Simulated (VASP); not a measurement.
Method: revTPSS meta-GGA, VASP's PBE PAW potentials (set 64) (plane waves; VASP 6.6.1).

VASP ran on this input.

### KPOINTS
```
K-points
0
gamma
6 6 6
```

**POSCAR**
```
Mg2Si
1.0
  0.0000000000   3.1055335740   3.1055335740
  3.1055335740   0.0000000000   3.1055335740
  3.1055335740   3.1055335740   0.0000000000
Mg Si
2 1
direct
  0.2500000000   0.2500000000   0.2500000000
  0.7500000000   0.7500000000   0.7500000000
  1.0000000000   1.0000000000   1.0000000000
```

**INCAR**
```
SYSTEM = Mg2Si
PREC = Accurate
ENCUT = 520
EDIFF = 1E-7
NELM = 100
ALGO = Normal
LREAL = .FALSE.
LASPH = .TRUE.
ISMEAR = 0
SIGMA = 0.05
METAGGA = RTPSS
LMIXTAU = .TRUE.
LWAVE = .FALSE.
LCHARG = .FALSE.
ISIF = 2
```

POTCAR, in this order: Mg Si (PBE.64 set). Program: vasp_std.

Output of the run:

File OSZICAR:
```
       N       E                     dE             d eps       ncg     rms          rms(c)
DAV:   1     0.934467185581E+01    0.93447E+01   -0.32472E+03   256   0.849E+02
DAV:   2    -0.117297895425E+02   -0.21074E+02   -0.20407E+02   376   0.111E+02
DAV:   3    -0.122292637561E+02   -0.49947E+00   -0.49637E+00   352   0.182E+01
DAV:   4    -0.122325298690E+02   -0.32661E-02   -0.32661E-02   456   0.187E+00
DAV:   5    -0.122325327762E+02   -0.29072E-05   -0.29068E-05   336   0.555E-02    0.512E+00
DAV:   6    -0.133054732874E+02   -0.10729E+01   -0.36973E+00   256   0.285E+01    0.349E+00
DAV:   7    -0.129919499981E+02    0.31352E+00   -0.12029E+00   288   0.963E+00    0.610E-01
DAV:   8    -0.132442155866E+02   -0.25227E+00   -0.43094E-01   256   0.840E+00    0.641E-01
DAV:   9    -0.132485903232E+02   -0.43747E-02   -0.46138E-02   312   0.306E+00    0.311E-01
DAV:  10    -0.132623755791E+02   -0.13785E-01   -0.50218E-02   264   0.233E+00    0.181E-01
DAV:  11    -0.132719572259E+02   -0.95816E-02   -0.26619E-02   272   0.126E+00    0.130E-01
DAV:  12    -0.132712131694E+02    0.74406E-03   -0.26345E-03   256   0.606E-01    0.712E-02
DAV:  13    -0.132720775206E+02   -0.86435E-03   -0.15151E-03   288   0.334E-01    0.277E-02
DAV:  14    -0.132720639375E+02    0.13583E-04   -0.18856E-04   360   0.861E-02    0.179E-02
DAV:  15    -0.132720642525E+02   -0.31498E-06   -0.30249E-06   296   0.149E-02    0.195E-02
DAV:  16    -0.132720610620E+02    0.31904E-05   -0.34293E-06   296   0.225E-02    0.146E-02
DAV:  17    -0.132720655097E+02   -0.44477E-05   -0.38327E-06   256   0.228E-02    0.130E-02
DAV:  18    -0.132720673736E+02   -0.18639E-05   -0.30656E-06   288   0.207E-02    0.129E-02
DAV:  19    -0.132720676390E+02   -0.26538E-06   -0.22786E-07   328   0.741E-03    0.133E-02
DAV:  20    -0.132720676399E+02   -0.91245E-09   -0.21586E-08   208   0.260E-03
   1 F= -.13272068E+02 E0= -.13271677E+02  d E =-.781105E-03
```

File OUTCAR:
```
------------------------ aborting loop because EDIFF is reached ----------------------------------------
  FORCE on cell =-STRESS in cart. coord.  units (eV):
  Direction    XX          YY          ZZ          XY          YZ          ZX
  --------------------------------------------------------------------------------------
  Total        1.4477800      1.4477800      1.4477800     -0.0000000     -0.0000000      0.0000000
  in kB       38.7234897     38.7234897     38.7234897     -0.0000000     -0.0000000      0.0000000
  external PRESSURE =      38.7234897 kB  Pullay stress =       0.0000000 kB
  volume of cell :       59.90
      direct lattice vectors                 reciprocal lattice vectors
     0.000000000  3.105533574  3.105533574    -0.161002929  0.161002929  0.161002929
     3.105533574  0.000000000  3.105533574     0.161002929 -0.161002929  0.161002929
     3.105533574  3.105533574  0.000000000     0.161002929  0.161002929 -0.161002929
 POSITION                                       TOTAL-FORCE (eV/Angst)
 -----------------------------------------------------------------------------------
      1.55277      1.55277      1.55277        -0.000000     -0.000000      0.000000
      4.65830      4.65830      4.65830         0.000000      0.000000     -0.000000
      0.00000      0.00000      0.00000         0.000000      0.000000      0.000000
 -----------------------------------------------------------------------------------
    total drift:                                0.000000      0.000000      0.000000
  FREE ENERGIE OF THE ION-ELECTRON SYSTEM (eV)
  ---------------------------------------------------
  free  energy   TOTEN  =       -13.2720676399 eV

  energy  without entropy=      -13.2712865351  energy(sigma->0) =      -13.27167709
```
(Selected blocks of OUTCAR.)

OUTCAR:
```
 val. band max:        3.9813603201   @ k =   0.0000   0.0000   0.0000

 cond. band min:       3.9870038952   @ k =   0.5000   0.5000   0.0000


 Fermi energy:         3.9841820413

 k-point     1 :       0.0000    0.0000    0.0000
  band No.  band energies     occupation
      1      -5.5428      2.00000
      2       3.9814      1.06362
      3       3.9814      1.06362
      4       3.9814      1.06361
      5       6.3349      0.00000
      6       6.7907      0.00000
      7       6.7907      0.00000
      8       6.7907      0.00000

 k-point     2 :       0.1667    0.0000    0.0000
  band No.  band energies     occupation
      1      -5.2758      2.00000
      2       2.2403      2.00000
      3       3.7344      2.00000
      4       3.7344      2.00000
      5       6.2915      0.00000
      6       7.2016      0.00000
      7       7.2016      0.00000
      8       8.2011      0.00000

 k-point     3 :       0.3333    0.0000    0.0000
  band No.  band energies     occupation
      1      -4.5589      2.00000
      2       0.0675      2.00000
      3       3.3998      2.00000
      4       3.3998      2.00000
      5       5.8474      0.00000
      6       6.9421      0.00000
      7       6.9421      0.00000
      8       9.2614      0.00000

 k-point     4 :       0.5000    0.0000    0.0000
  band No.  band energies     occupation
      1      -3.9803      2.00000
      2      -1.0260      2.00000
      3       3.2760      2.00000
      4       3.2760      2.00000
      5       5.6820      0.00000
      6       6.6413      0.00000
      7       6.6413      0.00000
      8       9.0213      0.00000

 k-point     5 :       0.1667    0.1667    0.0000
  band No.  band energies     occupation
      1      -5.1862      2.00000
      2       2.5352      2.00000
      3       3.1874      2.00000
      4       3.1874      2.00000
      5       6.0301      0.00000
      6       6.8555      0.00000
      7       8.0721      0.00000
...
```

The compound is Mg2Si in the antifluorite structure. This cell is one point of a volume scan, at 0.94 of the reference volume.
